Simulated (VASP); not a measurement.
Calculation: PBE GGA, VASP's PBE PAW potentials (set 64) (plane waves; VASP).

VASP input:

File POSCAR:
```
ZnSiP2
1.0
 -2.7114012154   2.7114012154   5.2566144857
  2.7114012154  -2.7114012154   5.2566144857
  2.7114012154   2.7114012154  -5.2566144857
Zn Si P
2 2 4
Direct
  0.0000000000   1.0000000000   0.0000000000
  0.7500000000   0.2500000000   0.5000000000
  0.5000000000   0.5000000000   0.0000000000
  0.2500000000   0.7500000000   0.5000000000
  0.8750000000   0.8569161584   0.4819161584
  0.1430838416   0.6250000000   0.0180838416
  0.3750000000   0.3930838416   0.5180838416
  0.6069161584   0.1250000000   0.9819161584
```

KPOINTS:
```
Automatic mesh
0
Gamma
6 6 6
0 0 0
```

### INCAR
```
SYSTEM = ZnSiP2
PREC = Accurate
ENCUT = 500
EDIFF = 1E-6
NELM = 100
ALGO = Normal
LREAL = .FALSE.
LASPH = .TRUE.
ISMEAR = 0
SIGMA = 0.05
GGA = PE
LMAXMIX = 4
LWAVE = .FALSE.
LCHARG = .FALSE.
IBRION = 2
ISIF = 3
NSW = 40
EDIFFG = -0.02
```

POTCAR, in this order: Zn Si P (PBE.64 set). Program: vasp_std.

What VASP printed:

File OSZICAR:
```
       N       E                     dE             d eps       ncg     rms          rms(c)
DAV:   1     0.321275917420E+03    0.32128E+03   -0.22459E+04  1860   0.166E+03
DAV:   2    -0.394020975507E+01   -0.32522E+03   -0.31659E+03  1958   0.359E+02
DAV:   3    -0.375124289585E+02   -0.33572E+02   -0.32981E+02  2251   0.114E+02
DAV:   4    -0.384790534530E+02   -0.96662E+00   -0.96378E+00  2245   0.195E+01
DAV:   5    -0.385013093388E+02   -0.22256E-01   -0.22248E-01  2339   0.299E+00    0.116E+01
DAV:   6    -0.372535021333E+02    0.12478E+01   -0.37736E+00  2607   0.519E+01    0.792E+00
DAV:   7    -0.372189667277E+02    0.34535E-01   -0.29265E+00  2112   0.102E+01    0.354E+00
DAV:   8    -0.372072280528E+02    0.11739E-01   -0.71307E-02  2653   0.238E+00    0.146E+00
DAV:   9    -0.372048329863E+02    0.23951E-02   -0.32410E-02  2467   0.244E+00    0.202E-01
DAV:  10    -0.372046149403E+02    0.21805E-03   -0.35273E-03  2851   0.974E-01    0.146E-01
DAV:  11    -0.372048882327E+02   -0.27329E-03   -0.93725E-04  2217   0.169E-01    0.565E-02
DAV:  12    -0.372049230708E+02   -0.34838E-04   -0.43815E-05  2270   0.427E-02    0.264E-02
DAV:  13    -0.372049379291E+02   -0.14858E-04   -0.64764E-05  2822   0.844E-02    0.105E-02
DAV:  14    -0.372049362987E+02    0.16305E-05   -0.16326E-05  2524   0.574E-02    0.661E-03
DAV:  15    -0.372049366998E+02   -0.40110E-06   -0.31279E-06  1881   0.130E-02
   1 F= -.37204937E+02 E0= -.37204937E+02  d E =-.372049E+02
       N       E                     dE             d eps       ncg     rms          rms(c)
DAV:   1    -0.372064909666E+02   -0.15547E-02   -0.25804E-02  2408   0.235E+00    0.283E-01
DAV:   2    -0.372053217579E+02    0.11692E-02   -0.68160E-03  2457   0.178E+00    0.107E-01
DAV:   3    -0.372051800591E+02    0.14170E-03   -0.35174E-04  2211   0.159E-01    0.570E-02
DAV:   4    -0.372051166345E+02    0.63425E-04   -0.10444E-04  2229   0.794E-02    0.130E-02
DAV:   5    -0.372051141285E+02    0.25060E-05   -0.14684E-05  2470   0.728E-02    0.894E-03
DAV:   6    -0.372051132493E+02    0.87917E-06   -0.59215E-06  2119   0.149E-02
   2 F= -.37205113E+02 E0= -.37205113E+02  d E =-.176550E-03
```

### OUTCAR
```
------------------------ aborting loop because EDIFF is reached ----------------------------------------
  FORCE on cell =-STRESS in cart. coord.  units (eV):
  Direction    XX          YY          ZZ          XY          YZ          ZX
  --------------------------------------------------------------------------------------
  Total       -0.0799963     -0.0799963      0.0336577      0.0000000      0.0000000     -0.0000000
  in kB       -0.8275843     -0.8275843      0.3481982      0.0000000      0.0000000     -0.0000000
  external PRESSURE =      -0.4356568 kB  Pullay stress =       0.0000000 kB
  volume of cell :      154.87
      direct lattice vectors                 reciprocal lattice vectors
    -2.712126456  2.712126456  5.263667952     0.000000000  0.184357185  0.094990794
     2.712126456 -2.712126456  5.263667952     0.184357185  0.000000000  0.094990794
     2.712126456  2.712126456 -5.263667952     0.184357185  0.184357185  0.000000000
 POSITION                                       TOTAL-FORCE (eV/Angst)
 -----------------------------------------------------------------------------------
      2.71213      2.71213      5.26367         0.000000      0.000000     -0.000000
     -0.00000      2.71213      2.63183         0.000000      0.000000      0.000000
      2.71213      2.71213      0.00000        -0.000000     -0.000000     -0.000000
      2.71213     -0.00000      2.63183        -0.000000     -0.000000     -0.000000
      1.25881      1.35606      6.57958         0.004996     -0.000000     -0.000000
      1.35606     -1.25881      3.94775         0.000000     -0.004996      0.000000
      1.45331      1.35606      1.31592        -0.004996      0.000000      0.000000
      1.35606      3.97094     -1.31592        -0.000000      0.004996     -0.000000
 -----------------------------------------------------------------------------------
    total drift:                                0.000002      0.000002     -0.000007
  FREE ENERGIE OF THE ION-ELECTRON SYSTEM (eV)
  ---------------------------------------------------
  free  energy   TOTEN  =       -37.2051132493 eV

  energy  without entropy=      -37.2051132493  energy(sigma->0) =      -37.20511325

 reached required accuracy - stopping structural energy minimisation
```
(Selected blocks of OUTCAR.)

CONTCAR:
```
ZnSiP2
   1.00000000000000
    -2.7121264557652602    2.7121264557652602    5.2636679518877978
     2.7121264557652602   -2.7121264557652602    5.2636679518877978
     2.7121264557652602    2.7121264557652602   -5.2636679518877978
  Zn              Si              P
     2     2     4
Direct
     1.0000000000000000    1.0000000000000000    1.0000000000000000
     0.7500000000000000    0.2500000000000000    0.5000000000000000
     0.5000000000000000    0.5000000000000000    1.0000000000000000
     0.2500000000000000    0.7500000000000000    0.5000000000000000
     0.8750000000000000    0.8570713903366788    0.4820713903366788
     0.1429286096633212    0.6250000000000000    0.0179286096633212
     0.3750000000000000    0.3929286096633212    0.5179286096633212
     0.6070713903366788    0.1250000000000000    0.9820713903366788
```

The compound is ZnSiP2 in the chalcopyrite structure. This run relaxes it. Symmetry was kept, so distortions that lower it aren't found.
